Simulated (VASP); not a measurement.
# Band edges against the vacuum: Ge(110), part 2 of 4

Aim: ionisation energy and electron affinity of Ge(110), from a slab and a bulk run lined up through core potentials. The crystal is strained by -1 % in the plane, against this functional's own lattice.

VASP 6.6.1; PBE; plane waves and PAW (Ge).

So far. Step 2 (Relax the host again, on a new basis): The start already met the threshold, so nothing moved. Step 3 (Band edges of the bulk): The run ends at a pressure of -0.19 GPa.

## 4. Relax the strained bulk along the normal

System of this step: Ge. The structure is orthorhombic, space group Imma (No. 74). The conventional cell has a = 4.052 Å, b = 4.093 Å, c = 5.731 Å, α = 90.00°, β = 90.00°, γ = 90.00°. Nearest to Ge lie 4 Ge at 2.48 to 2.50 Å.

With the plane strained, the crystal finds a new spacing along the normal.

File INCAR:

```
SYSTEM = Ge
PREC = Accurate
ENCUT = 420
EDIFF = 1E-06
NELM = 120
ISMEAR = 0
SIGMA = 0.03
LREAL = .FALSE.
ALGO = Normal
GGA = PE
NBANDS = 14
LORBIT = 11
LWAVE = .FALSE.
LCHARG = .FALSE.
KPAR = 4
IBRION = 2
NSW = 30
ISIF = 3
EDIFFG = -0.01
POTIM = 0.4
LATTICE_CONSTRAINTS = .FALSE. .FALSE. .TRUE.
```

File POSCAR:

```
Ge
1.0
    4.0524922713      0.0000000000      0.0000000000
    0.0000000000      5.7310895316      0.0000000000
    0.0000000000      0.0000000000      4.0934265367
Ge
4
Direct
    0.2500000000      0.8750000000      0.5000000000
    0.7500000000      0.1250000000      0.5000000000
    0.7500000000      0.3750000000      0.0000000000
    0.2500000000      0.6250000000      0.0000000000
```

File KPOINTS:

```
Automatic mesh
0
Gamma
7 5 7
0 0 0
```

Potentials, in the order of the species: Ge (PBE family, release 64).

Run with:

```
$ mpirun -np 4 vasp_std
```

Log:

```text
[banner, memory and clock lines left out]
running    4 mpi-ranks, on    1 nodes
 distrk:  each k-point on    1 cores,    4 groups
 distr:  one band on    1 cores,    1 groups

 POSCAR found type information on POSCAR Ge
 POSCAR found :  1 types and       4 ions
 LDA part: xc-table for (Slater+PW92), standard interpolation
 POSCAR, INCAR and KPOINTS ok, starting setup
 FFT: planning ... GRIDC
 FFT: planning ... GRID_SOFT
 FFT: planning ... GRID
 WAVECAR not read
 entering main loop
       N       E                     dE             d eps       ncg     rms          rms(c)
DAV:   1     0.419641759471E+02    0.41964E+02   -0.51375E+03  1344   0.776E+02
DAV:   2    -0.150471909174E+02   -0.57011E+02   -0.52407E+02  1808   0.122E+02
DAV:   3    -0.180788040358E+02   -0.30316E+01   -0.29972E+01  1776   0.303E+01
DAV:   4    -0.181038537562E+02   -0.25050E-01   -0.25036E-01  1530   0.298E+00
DAV:   5    -0.181040517405E+02   -0.19798E-03   -0.19784E-03  1730   0.256E-01    0.406E+00
DAV:   6    -0.179958540427E+02    0.10820E+00   -0.44816E-02  1500   0.115E+00    0.249E+00
DAV:   7    -0.179456686829E+02    0.50185E-01   -0.10064E-01  1512   0.178E+00    0.158E-01
DAV:   8    -0.179480272643E+02   -0.23586E-02   -0.41371E-03  1524   0.335E-01    0.399E-02
DAV:   9    -0.179483420996E+02   -0.31484E-03   -0.29777E-04  1686   0.104E-01    0.227E-02
DAV:  10    -0.179483652848E+02   -0.23185E-04   -0.44269E-05  1512   0.402E-02    0.407E-03
DAV:  11    -0.179483669244E+02   -0.16396E-05   -0.82070E-07  1314   0.543E-03    0.148E-03
DAV:  12    -0.179483673922E+02   -0.46773E-06   -0.58931E-07  1068   0.505E-03
   1 F= -.17948367E+02 E0= -.17948300E+02  d E =-.179484E+02
 curvature:   0.00 expect dE= 0.000E+00 dE for cont linesearch  0.000E+00
 trial: gam= 0.00000 g(F)=  0.109E-02 g(S)=  0.316E-03 ort = 0.000E+00 (trialstep = 0.100E+01)
 search vector abs. value=  0.141E-02
 bond charge predicted
       N       E                     dE             d eps       ncg     rms          rms(c)
DAV:   1    -0.179495023382E+02   -0.11354E-02   -0.99628E-03  1512   0.572E-01    0.448E-02
DAV:   2    -0.179494488717E+02    0.53466E-04   -0.53965E-04  1572   0.119E-01    0.244E-02
DAV:   3    -0.179494129559E+02    0.35916E-04   -0.45552E-05  1650   0.378E-02    0.615E-03
DAV:   4    -0.179494111130E+02    0.18429E-05   -0.82580E-06  1596   0.150E-02    0.368E-03
DAV:   5    -0.179494114376E+02   -0.32459E-06   -0.50492E-07   912   0.431E-03
   2 F= -.17949411E+02 E0= -.17949321E+02  d E =-.104405E-02
[...]
3 F= -.17949779E+02 E0= -.17949653E+02  d E =-.141191E-02
 curvature:  -0.97 expect dE=-0.148E-03 dE for cont linesearch -0.711E-07
 trial: gam= 0.10107 g(F)=  0.314E-04 g(S)=  0.121E-03 ort = 0.102E-04 (trialstep = 0.122E+01)
 search vector abs. value=  0.169E-03
 bond charge predicted
       N       E                     dE             d eps       ncg     rms          rms(c)
DAV:   1    -0.179499122768E+02   -0.13337E-03   -0.35751E-03  1566   0.323E-01    0.375E-02
DAV:   2    -0.179498771365E+02    0.35140E-04   -0.21043E-04  1512   0.796E-02    0.222E-02
DAV:   3    -0.179498477775E+02    0.29359E-04   -0.49956E-05  1620   0.396E-02    0.368E-03
DAV:   4    -0.179498477783E+02   -0.78859E-09   -0.56010E-06  1458   0.125E-02
   4 F= -.17949848E+02 E0= -.17949723E+02  d E =-.684741E-04
 trial-energy change:   -0.000068  1 .order   -0.000073   -0.000187    0.000040
 step:   0.9769(harm=  1.0023)  dis= 0.00022  next Energy=   -17.949852 (dE=-0.724E-04)
 reached required accuracy - stopping structural energy minimisation
```

Elapsed: 38 s, on 4 MPI ranks of AMD EPYC 7571, shared host; peak memory 0.69 GiB.

From OUTCAR (step 4):

```text
  LATTYP: Found a simple orthorhombic cell.
 ALAT       =     4.0524922713
 B/A-ratio  =     1.0101010101
 C/A-ratio  =     1.4142135624

 Subroutine GETGRP returns: Found  8 space group operations
 (whereof  4 operations were pure point group operations)

The static configuration has the point symmetry C_2h.
 The point group associated with its full space group is D_2h.

 Found     48 irreducible k-points:

   k-points           NKPTS =     48   k-points in BZ     NKDIM =     48   number of bands    NBANDS=     14

   dimension x,y,z NGX =    28 NGY =   40 NGZ =   28
   dimension x,y,z NGXF=    56 NGYF=   80 NGZF=   56

   ENCUT  =  420.0 eV  30.87 Ry    5.56 a.u.   6.77  9.58  6.84*2*pi/ulx,y,z

   NELECT =      16.0000    total number of electrons

 E-fermi :   3.3338

 k-point     1 :       0.0000    0.0000    0.0000
  band No.  band energies     occupation
    ...
      3      -5.3209      2.00000
      4       0.3003      2.00000
      5       0.4737      2.00000
      6       2.8881      2.00000
      7       3.2419      1.99999
      8       3.3584      0.24592
      9       3.3701      0.08703
     10       3.9645      0.00000
     11       4.1985      0.00000
     12       5.7795      0.00000
    ...

 k-point     2 :       0.1429    0.0000    0.0000
  band No.  band energies     occupation
    ...
      4      -0.1918      2.00000
      5       0.4414      2.00000
      6       1.1510      2.00000
      7       2.7005      2.00000
      8       3.1284      2.00000
      9       4.0936      0.00000
     10       4.3067      0.00000
     11       5.5086      0.00000
     12       5.9598      0.00000
     13       6.0971      0.00000
    ...

  Total        0.8822239      0.5543072     -0.0227309     -0.0000000      0.0000000      0.0000000
  in kB       14.7913156      9.2934841     -0.3811049     -0.0000000      0.0000000      0.0000000
  external PRESSURE =       7.9012316 kB  Pullay stress =       0.0000000 kB

  energy-cutoff  :      420.00
  volume of cell :       95.56
      direct lattice vectors                 reciprocal lattice vectors
     4.052492271  0.000000000  0.000000000     0.246761729  0.000000000  0.000000000
     0.000000000  5.731089532  0.000000000     0.000000000  0.174486892  0.000000000
     0.000000000  0.000000000  4.114558007     0.000000000  0.000000000  0.243039471

 POSITION                                       TOTAL-FORCE (eV/Angst)
 -----------------------------------------------------------------------------------
      1.01312      5.00822      2.05728         0.000000     -0.004651     -0.000000
      3.03937      0.72287      2.05728        -0.000000      0.004651      0.000000
      3.03937      2.14268      0.00000         0.000000     -0.004651      0.000000
      1.01312      3.58841      4.11456        -0.000000      0.004651      0.000000
 -----------------------------------------------------------------------------------
    total drift:                                0.000000      0.000000     -0.000000

  FREE ENERGIE OF THE ION-ELECTRON SYSTEM (eV)
  ---------------------------------------------------
  free  energy   TOTEN  =       -17.9498477783 eV

  energy  without entropy=      -17.9495977724  energy(sigma->0) =      -17.94972278

 total charge
# of ion       s       p       d       tot
------------------------------------------
    1        1.136   1.207   0.054   2.398
    2        1.136   1.207   0.054   2.398
    3        1.136   1.207   0.054   2.398
    4        1.136   1.207   0.054   2.398
--------------------------------------------------
tot          4.545   4.830   0.217   9.592

[... 1 part as in an earlier step ...]

[... 7 further parts left out ...]
```

The k-mesh is coarse for a metal. The run keeps the 8 symmetry operations of its start, so it cannot find a distortion of lower symmetry.

Step by step:

| step | energy less that of the first step (eV) | largest force (eV/Å) | pressure (GPa) | volume (Å³) |
| --- | --- | --- | --- | --- |
| 1 | 0.0000 | 0.0841 | 1.09 | 95.07 |
| 2 | -0.0010 | 0.0352 | 0.98 | 95.24 |
| 3 | -0.0014 | 0.0143 | 0.88 | 95.42 |
| 4 | -0.0015 | 0.0047 | 0.79 | 95.56 |

```
     cell as run  before  after  change
           a (Å)   4.052  4.052  -0.0 %
           b (Å)   5.731  5.731  -0.0 %
           c (Å)   4.093  4.115  +0.5 %
volume (Å³/atom)   23.77  23.89  +0.5 %
```

The relaxed structure:

```cif
data_structure
_symmetry_space_group_name_H-M 'P 1'
_symmetry_Int_Tables_number 1
_cell_length_a 4.0525
_cell_length_b 5.7311
_cell_length_c 4.1146
_cell_angle_alpha 90.000
_cell_angle_beta 90.000
_cell_angle_gamma 90.000
_cell_volume 95.56
loop_
_atom_site_label
_atom_site_type_symbol
_atom_site_fract_x
_atom_site_fract_y
_atom_site_fract_z
_atom_site_occupancy
Ge1 Ge 0.25000 0.87387 0.50000 1
Ge2 Ge 0.75000 0.12613 0.50000 1
Ge3 Ge 0.75000 0.37387 0.00000 1
Ge4 Ge 0.25000 0.62613 0.00000 1
```

Numbers from this step:

```
electronic cycles       : 26
electrons               : 16
free energy (TOTEN)     : -17.95 eV
energy at zero smearing : -17.95 eV
Fermi energy            : 3.334 eV
```

The run ended after 4 ionic steps, 0.001 eV below its first step, once forces and stress met EDIFFG = -0.01.

## 5. Band edges of the strained bulk

The strained bulk gives the band edges and core potentials for the line-up.

File INCAR:

```
SYSTEM = Ge
PREC = Normal
ENCUT = 320
EDIFF = 1E-06
NELM = 120
ISMEAR = 0
SIGMA = 0.03
LREAL = .FALSE.
ALGO = Normal
GGA = PE
NBANDS = 14
LORBIT = 11
LWAVE = .FALSE.
LCHARG = .FALSE.
KPAR = 4
```

File POSCAR:

```
Ge
1.0
    4.0524922713      0.0000000000      0.0000000000
    0.0000000000      5.7310895316      0.0000000000
    0.0000000000      0.0000000000      4.1145580068
Ge
4
Direct
    0.2500000000      0.8738689132      0.5000000000
    0.7500000000      0.1261310868      0.5000000000
    0.7500000000      0.3738689132      0.0000000000
    0.2500000000      0.6261310868      0.0000000000
```

File KPOINTS:

```
Automatic mesh
0
Gamma
11 8 11
0 0 0
```

Run with:

```
$ mpirun -np 4 vasp_std
```

Log:

```text
[... set-up lines as in an earlier step ...]
 entering main loop
       N       E                     dE             d eps       ncg     rms          rms(c)
DAV:   1     0.338910944730E+02    0.33891E+02   -0.43272E+03  5048   0.620E+02
DAV:   2    -0.155655230490E+02   -0.49457E+02   -0.45809E+02  6954   0.112E+02
DAV:   3    -0.180937604384E+02   -0.25282E+01   -0.25087E+01  6396   0.270E+01
DAV:   4    -0.181116950792E+02   -0.17935E-01   -0.17920E-01  5832   0.254E+00
DAV:   5    -0.181118609481E+02   -0.16587E-03   -0.16583E-03  6450   0.219E-01    0.404E+00
DAV:   6    -0.180069843641E+02    0.10488E+00   -0.43313E-02  5514   0.112E+00    0.247E+00
DAV:   7    -0.179582344630E+02    0.48750E-01   -0.97810E-02  5592   0.175E+00    0.156E-01
DAV:   8    -0.179605425641E+02   -0.23081E-02   -0.41378E-03  5622   0.335E-01    0.404E-02
DAV:   9    -0.179608505387E+02   -0.30797E-03   -0.28892E-04  6372   0.103E-01    0.238E-02
DAV:  10    -0.179608762408E+02   -0.25702E-04   -0.40511E-05  5712   0.380E-02    0.319E-03
DAV:  11    -0.179608784279E+02   -0.21871E-05   -0.20274E-06  6216   0.847E-03    0.162E-03
DAV:  12    -0.179608787964E+02   -0.36852E-06   -0.63566E-07  3942   0.510E-03
   1 F= -.17960879E+02 E0= -.17960833E+02  d E =-.922079E-04
```

Elapsed: 22 s, on 4 MPI ranks; peak memory 0.71 GiB.

From OUTCAR (step 5):

```text
   k-points           NKPTS =    180   k-points in BZ     NKDIM =    180   number of bands    NBANDS=     14

   ENCUT  =  320.0 eV  23.52 Ry    4.85 a.u.   5.91  8.36  6.00*2*pi/ulx,y,z

   NELECT =      16.0000    total number of electrons

 E-fermi :   3.3468

 k-point     1 :       0.0000    0.0000    0.0000
  band No.  band energies     occupation
    ...
      4       0.2987      2.00000
      5       0.4736      2.00000
      6       2.8868      2.00000
      7       3.2393      2.00000
      8       3.3580      0.59670
      9       3.3704      0.26563
     10       3.9628      0.00000
     11       4.1992      0.00000
     12       5.7791      0.00000
     13       5.8136      0.00000
    ...

  Total        0.8121129      0.6113511     -0.1302432     -0.0000000      0.0000000      0.0000000
  in kB       13.6158388     10.2498786     -2.1836505     -0.0000000      0.0000000      0.0000000
  external PRESSURE =       7.2273556 kB  Pullay stress =       0.0000000 kB

 POSITION                                       TOTAL-FORCE (eV/Angst)
 -----------------------------------------------------------------------------------
      1.01312      5.00822      2.05728        -0.000000      0.012546      0.000000
      3.03937      0.72287      2.05728         0.000000     -0.012546     -0.000000
      3.03937      2.14268      0.00000         0.000000      0.012546      0.000000
      1.01312      3.58841      0.00000        -0.000000     -0.012546      0.000000
 -----------------------------------------------------------------------------------
    total drift:                                0.000000     -0.000000     -0.000000

  FREE ENERGIE OF THE ION-ELECTRON SYSTEM (eV)
  ---------------------------------------------------
  free  energy   TOTEN  =       -17.9608787964 eV

  energy  without entropy=      -17.9607865885  energy(sigma->0) =      -17.96083269

[... 2 parts as in an earlier step ...]

[... 13 further parts left out ...]
```

This step gave:

* electronic cycles: 12
* free energy (TOTEN): -17.96 eV
* Fermi energy: 3.347 eV

The run ends at a pressure of 0.72 GPa, with forces up to 0.013 eV/Å.

(Part 2 of 4 ends here.)

[Lines on the potential files, build, host, timing and source positions are cut from VASP's logs without a mark.]

[Logs are printed without paths, hosts, clocks, repeated set-up lines and the standing remarks that a program may print on its own settings, such as how far it seeks lower states.]

[Hosts, paths, dates, database ids (printed as entryN), source tags and the programs' standing remarks are cut or masked in the printed files.]

[Runs that stopped without an error message from VASP are left out.]

[In band tables of VASP the shares of atoms and orbitals are scaled to a sum of 1 inside the atoms' spheres.]
